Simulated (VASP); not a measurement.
# La3AlN4 (Pm) in VASP: single point with LDA

Aim: the single point of La3AlN4 with LDA.

All numbers are computed with VASP 6.6.1; they aren't measurements. Logs are shortened: lines on timing, memory, paths and dates and some standing lists are left out, and cuts for length are marked.

### Step 1. The cell of the first run

The structure is monoclinic, space group Pm (No. 6). Conventional cell: a = 5.645 Å, b = 3.677 Å, c = 6.821 Å, α = 90.00°, β = 91.76°, γ = 90.00°. N (site symmetry m) has 1 Al at 1.95 Å and 3 La at 2.35 to 2.49 Å within 2.6 Å. N (site symmetry m) has 2 Al at 2.10 Å and 2 La at 2.47 to 2.67 Å within 2.8 Å. Within 3.1 Å of N (site symmetry m) lie 4 La at 2.31 to 2.38 Å. Within 2.5 Å of N (site symmetry m) lie 1 Al at 1.86 Å and 3 La at 2.27 to 2.32 Å. Within 2.5 Å of Al (site symmetry m) lie 4 N at 1.86 to 2.10 Å. Within 3.1 Å of La (site symmetry m) lie 4 N at 2.31 to 2.49 Å. Within 3.0 Å of La (site symmetry m) lie 4 N at 2.27 to 2.47 Å. La (site symmetry m) has 4 N at 2.35 to 2.67 Å within 3.1 Å.

### Step 2. Single point, LDA

File INCAR:

```
SYSTEM = La3AlN4
PREC = Accurate
ENCUT = 520
EDIFF = 1E-7
ISMEAR = 0
SIGMA = 0.02
LREAL = .False.
LASPH = .True.
NELM = 100
ALGO = Normal
ISIF = 2
LWAVE = .False.
LCHARG = .False.
NBANDS = 38
```

File KPOINTS:

```
regular mesh
0
Gamma
  8 5 5
  0 0 0
```

File POSCAR:

```
La3AlN4
1.0
    3.6771593052      0.0000000000      0.0000000000
    0.0000000000      6.8200590787     -0.1007954124
    0.0000000000     -0.0902973441      5.6438162430
N Al La
4 1 3
Direct
    0.0000000000      0.3639673835      0.4331005493
    0.5000000000      0.7691144942      0.3994499066
    0.5000000000      0.1781401175      0.9073214514
    1.0000000000      0.6790548765      0.8233581973
    1.0000000000      0.6460553984      0.4956816218
    0.0000000000      0.3731670360     -0.0079686021
    0.5000000000      0.8352857297     -0.0274517079
    0.5000000000      0.1552149641      0.4885085836
```

Potentials or basis: VASP PAW LDA potentials, release 64 (N, Al, La).

Started as:

```console
$ cat potpaw_LDA.64/N/POTCAR potpaw_LDA.64/Al/POTCAR potpaw_LDA.64/La/POTCAR > POTCAR
$ mpirun -np 1 vasp_std > vasp.out
```

OUTCAR:

```text
SYSTEM = La3AlN4
   PREC = Accurate
   ENCUT = 520
   EDIFF = 1E-7
   ISMEAR = 0
   LREAL = .False.
   LASPH = .True.
   NELM = 100
   ISIF = 2

 ion  position               nearest neighbor table
   1  0.000  0.364  0.433-   5 1.95   8 2.35   8 2.35   6 2.49
   2  0.500  0.769  0.399-   5 2.10   5 2.10   7 2.47   8 2.67
   3  0.500  0.178  0.907-   6 2.31   6 2.31   8 2.36   7 2.38
   4  0.000  0.679  0.823-   5 1.86   7 2.27   7 2.27   6 2.32
   5  0.000  0.646  0.496-   4 1.86   1 1.95   2 2.10   2 2.10   6 3.35   6 3.41   7 3.48   7 3.48

   6  0.000  0.373  0.992-   3 2.31   3 2.31   4 2.32   1 2.49   5 3.35   5 3.41   7 3.65   7 3.65
                             8 3.66   8 3.66
   7  0.500  0.835  0.973-   4 2.27   4 2.27   3 2.38   2 2.47   5 3.48   5 3.48   8 3.55   8 3.59
                             6 3.65   6 3.65
   8  0.500  0.155  0.489-   1 2.35   1 2.35   3 2.36   2 2.67   7 3.55   7 3.59   6 3.66   6 3.66

  LATTYP: Found a simple monoclinic cell.
 ALAT       =     5.6445385458
 B/A-ratio  =     0.6514543705
 C/A-ratio  =     1.2083899903
 COS(beta)  =    -0.0307713005

  Lattice vectors:

 A1 = (   0.0000000000,  -0.0902973441,   5.6438162430)
 A2 = (   3.6771593052,   0.0000000000,   0.0000000000)
 A3 = (   0.0000000000,   6.8200590787,  -0.1007954124)

Analysis of symmetry for initial positions (statically):
=====================================================================
 Subroutine PRICEL returns:
 Original cell was already a primitive cell.

 Routine SETGRP: Setting up the symmetry group for a
 simple monoclinic supercell.

 Subroutine GETGRP returns: Found  2 space group operations
 (whereof  2 operations were pure point group operations)
 out of a pool of  4 trial point group operations.

The static configuration has the point symmetry C_1h.

Analysis of symmetry for dynamics (positions and initial velocities):
=====================================================================
 Subroutine PRICEL returns:
 Original cell was already a primitive cell.

 Routine SETGRP: Setting up the symmetry group for a
 simple monoclinic supercell.

 Subroutine GETGRP returns: Found  2 space group operations
 (whereof  2 operations were pure point group operations)
 out of a pool of  4 trial point group operations.

The dynamic configuration has the point symmetry C_1h.

 Subroutine INISYM returns: Found  2 space group operations
 (whereof  2 operations are pure point group operations),
 and found     1 'primitive' translations

----------------------------------------------------------------------------------------

                                     Primitive cell

  volume of cell :     141.5047

  direct lattice vectors                    reciprocal lattice vectors
     3.677159305  0.000000000  0.000000000     0.271949056  0.000000000  0.000000000
     0.000000000  6.820059079 -0.100795412     0.000000000  0.146660975  0.002346479
     0.000000000 -0.090297344  5.643816243     0.000000000  0.002619283  0.177226981

  length of vectors
     3.677159305  6.820803879  5.644538546     0.271949056  0.146679745  0.177246336

  position of ions in fractional coordinates (direct lattice)
     0.000000000  0.363967383  0.433100549
     0.500000000  0.769114494  0.399449907
     0.500000000  0.178140117  0.907321451
     0.000000000  0.679054876  0.823358197
     0.000000000  0.646055398  0.495681622
     0.000000000  0.373167036  0.992031398
     0.500000000  0.835285730  0.972548292
     0.500000000  0.155214964  0.488508584

  ion indices of the primitive-cell ions
   primitive index   ion index
                 1           1
                 2           2
                 3           3
                 4           4
                 5           5
                 6           6
                 7           7
                 8           8

----------------------------------------------------------------------------------------

 KPOINTS: regular mesh

Automatic generation of k-mesh.
 Grid dimensions read from file:
 generate k-points for:    8    5    5

 Generating k-lattice:

  Cartesian coordinates                     Fractional coordinates (reciprocal lattice)
     0.033993632  0.000000000  0.000000000     0.125000000  0.000000000  0.000000000
     0.000000000  0.029332195  0.000469296     0.000000000  0.200000000 -0.000000000
     0.000000000  0.000523857  0.035445396     0.000000000 -0.000000000  0.200000000

  Length of vectors
     0.033993632  0.029335949  0.035449267

  Shift w.r.t. Gamma in fractional coordinates (k-lattice)
     0.000000000  0.000000000  0.000000000

 Subroutine IBZKPT returns following result:
 ===========================================

 Found     65 irreducible k-points:

 Following reciprocal coordinates:
            Coordinates               Weight
  0.000000  0.000000  0.000000      1.000000
  0.125000  0.000000  0.000000      2.000000
  0.250000  0.000000  0.000000      2.000000
  0.375000  0.000000  0.000000      2.000000
  0.500000  0.000000  0.000000      1.000000
  0.000000  0.200000  0.000000      2.000000
[... 16 lines left out ...]
  0.250000  0.200000  0.200000      4.000000
  0.375000  0.200000  0.200000      4.000000
 [... further k-points ...]
   k-points           NKPTS =     65   k-points in BZ     NKDIM =     65   number of bands    NBANDS=     38
   number of dos      NEDOS =    301   number of ions     NIONS =      8
   total plane-waves  NPLWV =  63504
   dimension x,y,z NGX =    28 NGY =   54 NGZ =   42
   dimension x,y,z NGXF=    56 NGYF=  108 NGZF=   84
   ions per type =               4   1   3
   NGX,Y,Z   is equivalent  to a cutoff of  12.66, 13.16, 12.37 a.u.
   NGXF,Y,Z  is equivalent  to a cutoff of  25.32, 26.32, 24.74 a.u.
 SYSTEM =  La3AlN4
   PREC   = accura    normal or accurate (medium, high low for compatibility)
   ISTART =      0    job   : 0-new  1-cont  2-samecut
   ICHARG =      2    charge: 1-file 2-atom 10-const
   ISPIN  =      1    spin polarized calculation?
   LNONCOLLINEAR =      F non collinear calculations
   LSORBIT =      F    spin-orbit coupling
   LASPH  =      T    aspherical Exc in radial PAW
   ENCUT  =  520.0 eV  38.22 Ry    6.18 a.u.   6.84 12.68 10.50*2*pi/ulx,y,z
   NELM   =    100;   NELMIN=  2; NELMDL= -5     # of ELM steps
   EDIFF  = 0.1E-06   stopping-criterion for ELM
   LREAL  =      F    real-space projection
   EDIFFG = 0.1E-05   stopping-criterion for IOM
   NSW    =      0    number of steps for IOM
   IBRION =     -1    ionic relax: 0-MD 1-quasi-New 2-CG
   NFREE  =      0    steps in history (QN), initial steepest desc. (CG)
   ISIF   =      2    stress and relaxation
   ISYM   =      2    0-nonsym 1-usesym 2-fastsym
   POTIM  = 0.5000    time-step for ionic-motion
   TEBEG  =    0.0;   TEEND  =   0.0 temperature during run
   PSTRESS=    0.0 pullay stress
   NELECT =      56.0000    total number of electrons
   NUPDOWN=      -1.0000    fix difference up-down
   EMIN   =  10.00;   EMAX   =-10.00  energy-range for DOS
   EFERMI =   0.00;   METHOD = LEGACY
   ISMEAR =     0;   SIGMA  =   0.02  broadening in eV -4-tet -1-fermi 0-gaus
   EFERMI_NEDOS =   21; number of points for ismear=-14 and -15
   IALGO  =     38    algorithm
   IMIX   =      4    mixing-type and parameters
     AMIX     =   0.40;   BMIX     =  1.00
     AMIX_MAG =   1.60;   BMIX_MAG =  1.00
  volume/ion in A,a.u.               =      17.69       119.37
  Fermi-wavevector in a.u.,A,eV,Ry     =   1.201934  2.271326 19.655591  1.444645
  Thomas-Fermi vector in A             =   2.337729
   LORBIT       =      0    0 simple, 1 ext, 2 COOP (PROOUT), +10 PAW based schemes
   GGA     = CA    functional components
   LHFCALC =     F    Hartree Fock is set to
   AEXX    =    0.0000 exact exchange contribution
   IVDW    =     0    specifies the selected vdW correction
   LEPSILON=     F    determine dielectric tensor
   LRPA    =     F    only Hartree local field effects (RPA)
 non-spin polarized calculation
 Gauss-broadening in eV      SIGMA  =   0.02
  energy-cutoff  :      520.00
  volume of cell :      141.50
 maximum number of plane-waves:      3838
 NGX is ok and might be reduce to    28
   NGX = 13   NGY = 25   NGZ = 21

 number of electron      55.9999999 magnetization

 Free energy of the ion-electron system (eV)
  ---------------------------------------------------
  ext. energy  EPLUGINS =         0.00000000
  ---------------------------------------------------
  free energy    TOTEN  =       -66.99866893 eV

  energy without entropy =      -66.99866893  energy(sigma->0) =      -66.99866893

 E-fermi :   7.3011     XC(G=0): -10.5265

 val. band max:        7.1483924876   @ k =   0.5000   0.4000   0.0000
 cond. band min:       7.8491519398   @ k =   0.0000   0.0000   0.0000
 fundamental gap:      0.7007594523
 Fermi energy:         7.3011001027

 k-point     1 :       0.0000    0.0000    0.0000
  band No.  band energies     occupation
      1     -24.1970      2.00000
      2     -23.7998      2.00000
      3     -23.6440      2.00000
      4      -9.7500      2.00000
      5      -9.1838      2.00000
      6      -8.7016      2.00000
[... 30 lines left out ...]
     37      10.4303      0.00000
     38      10.4825      0.00000

 k-point     2 :       0.1250    0.0000    0.0000
  band No.  band energies     occupation
      1     -24.1768      2.00000
      2     -23.7833      2.00000
      3     -23.6312      2.00000
      4      -9.7121      2.00000
      5      -9.1624      2.00000
      6      -8.7134      2.00000
[... 30 lines left out ...]
     37      10.4386      0.00000
     38      10.5050      0.00000

 k-point     3 :       0.2500    0.0000    0.0000
  band No.  band energies     occupation
      1     -24.1272      2.00000
      2     -23.7430      2.00000
      3     -23.6004      2.00000
      4      -9.6554      2.00000
      5      -9.1816      2.00000
      6      -8.8961      2.00000
[... 30 lines left out ...]
     37      10.4480      0.00000
[... 781 lines left out ...]
 k-point    23 :       0.2500    0.2000    0.2000
  band No.  band energies     occupation
      1     -24.1170      2.00000
      2     -23.7494      2.00000
      3     -23.6046      2.00000
      4      -9.7018      2.00000
      5      -9.2334      2.00000
      6      -8.9564      2.00000
[... 30 lines left out ...]
     37      10.4539      0.00000
     38      10.5433      0.00000

 k-point    24 :       0.3750    0.2000    0.2000
  band No.  band energies     occupation
      1     -24.0704      2.00000
      2     -23.7038      2.00000
      3     -23.5732      2.00000
      4      -9.7526      2.00000
      5      -9.5134      2.00000
      6      -9.3502      2.00000
[... 30 lines left out ...]
     37      10.4277      0.00000
     38      10.5637      0.00000

 [... further k-points ...]
[... 5 lines left out ...]
  --------------------------------------------------------------------------------------
  -------------------------------------------------------------------------------------
  Total       -0.0380319      0.0386837      0.0477101      0.0000000      0.0197220      0.0000000
  in kB       -0.4306132      0.4379940      0.5401948      0.0000000      0.2233013      0.0000000
  external PRESSURE =       0.1825252 kB  Pullay stress =       0.0000000 kB

 VOLUME and BASIS-vectors are now :
 -----------------------------------------------------------------------------
  energy-cutoff  :      520.00
  volume of cell :      141.50
      direct lattice vectors                 reciprocal lattice vectors
     3.677159305  0.000000000  0.000000000     0.271949056  0.000000000  0.000000000
     0.000000000  6.820059079 -0.100795412     0.000000000  0.146660975  0.002346479
     0.000000000 -0.090297344  5.643816243     0.000000000  0.002619283  0.177226981

 POSITION                                       TOTAL-FORCE (eV/Angst)
 -----------------------------------------------------------------------------------
      0.00000      2.44317      2.40765         0.000000     -0.019867     -0.004550
      1.83858      5.20934      2.17690         0.000000      0.004193     -0.003433
      1.83858      1.13300      5.10280         0.000000     -0.002265      0.000146
      0.00000      4.55685      4.57844         0.000000      0.008702      0.047537
      0.00000      4.36138      2.73242         0.000000      0.011344     -0.036472
      0.00000      2.45544      5.56123         0.000000      0.002059      0.000633
      1.83858      5.60888      5.40469         0.000000      0.000782      0.000296
      1.83858      1.01446      2.74141         0.000000     -0.004948     -0.004157
 -----------------------------------------------------------------------------------
    total drift:                                0.000000      0.000101     -0.000119

  FREE ENERGIE OF THE ION-ELECTRON SYSTEM (eV)
  ---------------------------------------------------
  free  energy   TOTEN  =       -66.9986689321 eV

  energy  without entropy=      -66.9986689321  energy(sigma->0) =      -66.99866893
```

It took 4 min on 1 thread of Intel Xeon 6975P-C (Granite Rapids), shared host; peak memory 0.43 GiB.

What came out:

```yaml
Free_energy: -66.9987 eV
Pressure: 0.0 GPa
Largest_force: 0.048 eV/Å
Band_gap_on_the_k_mesh: 0.70 eV, indirect (least direct gap 1.17 eV)
```

Forces on the atoms (eV/Å):
```
N    0.000 -0.020 -0.005
N    0.000  0.004 -0.003
N    0.000 -0.002  0.000
N    0.000  0.009  0.048
Al   0.000  0.011 -0.036
La   0.000  0.002  0.001
La   0.000  0.001  0.000
La   0.000 -0.005 -0.004
```

Stress tensor (GPa, compression positive):
```
-0.04  0.00  0.00
 0.00  0.04  0.02
 0.00  0.02  0.05
```

Caveat: spin-orbit coupling is left out, which moves the levels of the heavy elements. A k mesh can miss the band edges.
